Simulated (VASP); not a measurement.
Given:

```
HgTe
1.0
    0.00000     3.25770     3.25770
    3.25770     0.00000     3.25770
    3.25770     3.25770     0.00000
Hg Te
1 1
Direct
  0.00000   0.00000   0.00000
  0.25000   0.25000   0.25000
```

Method: PBEsol GGA, VASP's PBE PAW potentials (set 64) (plane waves; VASP). Settings: 480 eV cut-off, 10×10×10 Γ-centred mesh, first-order Methfessel-Paxton smearing of 0.10 eV, potentials Hg Te.

Energy and stress use the plane-wave basis of the starting cell.

**Question.** The ions, cell shape and volume at an external pressure of 20.0 GPa are relaxed. Which structure does the run end with?

**Answer.** 
```
HgTe
1.0
    0.00000     2.99747     2.99747
    2.99747     0.00000     2.99747
    2.99747     2.99747     0.00000
Hg Te
1 1
Direct
  0.00000   0.00000   0.00000
  0.25000   0.25000   0.25000
```
Space group F-43m (216), at a tolerance of 0.03 Å.

**Question.** How do energy and volume change from the first to the last step?

**Answer.** The energy (σ→0) changes by +370.3 meV/atom and the volume by -22.1 %, in 5 ionic steps.

The compound is HgTe in the zinc blende structure. This run relaxes it under an external pressure of 20 GPa. Symmetry was kept, so distortions that lower it aren't found. Real HgTe leaves zinc blende for denser phases well below this pressure, so the result is a hypothetical compressed zinc blende cell, not the stable phase.
